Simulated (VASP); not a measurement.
Computed with PBE GGA, VASP's PBE PAW potentials (set 64) (plane waves; VASP).

Input for VASP

**INCAR**
```
ALGO = Normal
DIPOL = 0.5 0.5 0.5
EDIFF = 1E-6
ENCUT = 450
GGA = PE
IDIPOL = 3
ISMEAR = 1
LASPH = .TRUE.
LCHARG = .FALSE.
LDIPOL = .TRUE.
LORBIT = 11
LREAL = .FALSE.
LVHAR = .TRUE.
LWAVE = .FALSE.
NELM = 100
NELMIN = 4
PREC = Normal
SIGMA = 0.1
SYSTEM = C(110) slab
```

POSCAR:
```
C(110) slab
1.0
  3.5732455379   0.0000000000   0.0000000000
  0.0000000000   2.5266662624   0.0000000000
  0.0000000000   0.0000000000  25.1329288760
C
16
Cartesian
  0.5537403300   0.0000000000  16.8175530611
  1.2328824390   1.2633331312  16.8175530611
  2.2682305033   1.2633331312  15.7593264638
  3.0916378035   0.0000000000  15.7593264638
  0.4495179552   0.0000000000  14.4589895623
  1.3371048138   1.2633331312  14.4589895623
  2.2352040275   1.2633331312  13.1999783134
  3.1246642794   0.0000000000  13.1999783134
  0.4485812585   0.0000000000  11.9329505626
  1.3380415104   1.2633331312  11.9329505626
  2.2361407241   1.2633331312  10.6739393137
  3.1237275827   0.0000000000  10.6739393137
  0.4816077344   0.0000000000   9.3736024122
  1.3050150346   1.2633331312   9.3736024122
  2.3403630989   1.2633331312   8.3153758149
  3.0195052079   0.0000000000   8.3153758149
```

File KPOINTS:
```
Automatic mesh
0
gamma
 8 11 1
0 0 0
```

POTCAR, in this order: C (PBE.64 set). Program: vasp_std. Read from the step before: WAVECAR.

The run wrote:

File OUTCAR:
```
 ion  position               nearest neighbor table
   1  0.155  0.000  0.669-   2 1.43   2 1.43   4 1.48
   2  0.345  0.500  0.669-   1 1.43   1 1.43   3 1.48
   3  0.635  0.500  0.627-   2 1.48   4 1.51   4 1.51   6 1.60
   4  0.865  0.000  0.627-   1 1.48   3 1.51   3 1.51   5 1.60
   5  0.126  0.000  0.575-   6 1.54   6 1.54   8 1.55   4 1.60
   6  0.374  0.500  0.575-   5 1.54   5 1.54   7 1.55   3 1.60
   7  0.626  0.500  0.525-   8 1.55   8 1.55   6 1.55  10 1.55
   8  0.874  0.000  0.525-   7 1.55   7 1.55   5 1.55   9 1.55
   9  0.126  0.000  0.475-  10 1.55  10 1.55  12 1.55   8 1.55
  10  0.374  0.500  0.475-   9 1.55   9 1.55  11 1.55   7 1.55
  11  0.626  0.500  0.425-  12 1.54  12 1.54  10 1.55  14 1.60
  12  0.874  0.000  0.425-  11 1.54  11 1.54   9 1.55  13 1.60
  13  0.135  0.000  0.373-  16 1.48  14 1.51  14 1.51  12 1.60
  14  0.365  0.500  0.373-  15 1.48  13 1.51  13 1.51  11 1.60
  15  0.655  0.500  0.331-  16 1.43  16 1.43  14 1.48
  16  0.845  0.000  0.331-  15 1.43  15 1.43  13 1.48
  LATTYP: Found a simple orthorhombic cell.
 ALAT       =     2.5266662624
 B/A-ratio  =     1.4142134998
 C/A-ratio  =     9.9470710675
 Subroutine PRICEL returns:
 Original cell was already a primitive cell.
 Subroutine GETGRP returns: Found  8 space group operations
The static configuration has the point symmetry C_2h.
...
```

### OSZICAR
```
       N       E                     dE             d eps       ncg     rms          rms(c)
DAV:   1    -0.139698576376E+03   -0.13970E+03   -0.61839E-06  2995   0.195E-02    0.246E-03
DAV:   2    -0.139698575671E+03    0.70459E-06   -0.15837E-06  2091   0.110E-02    0.864E-04
DAV:   3    -0.139698575611E+03    0.59996E-07   -0.63720E-07  1937   0.544E-03    0.566E-04
DAV:   4    -0.139698575636E+03   -0.25091E-07   -0.23302E-07  1739   0.274E-03
   1 F= -.13969858E+03 E0= -.13969821E+03  d E =-.110325E-02
```

File OUTCAR:
```
------------------------ aborting loop because EDIFF is reached ----------------------------------------
  FORCE on cell =-STRESS in cart. coord.  units (eV):
  Direction    XX          YY          ZZ          XY          YZ          ZX
  --------------------------------------------------------------------------------------
  Total       16.0766847     -4.3124685     -0.7794408      0.0000000      0.0000000     -0.0000000
  in kB      113.5149950    -30.4496758     -5.5035112      0.0000000      0.0000000     -0.0000000
  external PRESSURE =      25.8539360 kB  Pullay stress =       0.0000000 kB
  volume of cell :      226.91
      direct lattice vectors                 reciprocal lattice vectors
     3.573245538  0.000000000  0.000000000     0.279857622  0.000000000  0.000000000
     0.000000000  2.526666262  0.000000000     0.000000000  0.395778427  0.000000000
     0.000000000  0.000000000 25.132928876     0.000000000  0.000000000  0.039788439
 POSITION                                       TOTAL-FORCE (eV/Angst)
 -----------------------------------------------------------------------------------
      0.55374      0.00000     16.81755        -0.016867     -0.000000     -0.005666
      1.23288      1.26333     16.81755         0.016867      0.000000     -0.005666
      2.26823      1.26333     15.75933        -0.016115      0.000000     -0.024364
      3.09164      0.00000     15.75933         0.016115     -0.000000     -0.024364
      0.44952      0.00000     14.45899         0.008096     -0.000000      0.013691
      1.33710      1.26333     14.45899        -0.008096      0.000000      0.013691
      2.23520      1.26333     13.19998        -0.007176      0.000000      0.021961
      3.12466      0.00000     13.19998         0.007176     -0.000000      0.021961
      0.44858      0.00000     11.93295        -0.007176     -0.000000     -0.021961
      1.33804      1.26333     11.93295         0.007176     -0.000000     -0.021961
      2.23614      1.26333     10.67394         0.008096     -0.000000     -0.013691
      3.12373      0.00000     10.67394        -0.008096     -0.000000     -0.013691
      0.48161      0.00000      9.37360        -0.016115      0.000000      0.024364
      1.30502      1.26333      9.37360         0.016115      0.000000      0.024364
      2.34036      1.26333      8.31538        -0.016867     -0.000000      0.005666
      3.01951      0.00000      8.31538         0.016867     -0.000000      0.005666
 -----------------------------------------------------------------------------------
    total drift:                                0.000000     -0.000000     -0.000000
  FREE ENERGIE OF THE ION-ELECTRON SYSTEM (eV)
  ---------------------------------------------------
  free  energy   TOTEN  =      -139.6985756362 eV

  energy  without entropy=     -139.6974723882  energy(sigma->0) =     -139.69820789

 total charge

# of ion       s       p       d       tot
------------------------------------------
    1        0.856   1.754   0.000   2.610
    2        0.856   1.754   0.000   2.610
    3        0.842   1.759   0.000   2.601
    4        0.842   1.759   0.000   2.601
    5        0.833   1.721   0.000   2.555
    6        0.833   1.721   0.000   2.555
    7        0.831   1.738   0.000   2.569
    8        0.831   1.738   0.000   2.569
    9        0.831   1.738   0.000   2.569
   10        0.831   1.738   0.000   2.569
   11        0.833   1.721   0.000   2.555
   12        0.833   1.721   0.000   2.555
   13        0.842   1.759   0.000   2.601
   14        0.842   1.759   0.000   2.601
   15        0.856   1.754   0.000   2.610
   16        0.856   1.754   0.000   2.610
--------------------------------------------------
tot         13.453  27.886   0.000  41.339
```
(Selected blocks of OUTCAR.)

At this cut-off the stress carries a Pulay error, which pulls relaxed volumes low.

The cell is a thin slab with vacuum, built from C (diamond): (110) face.
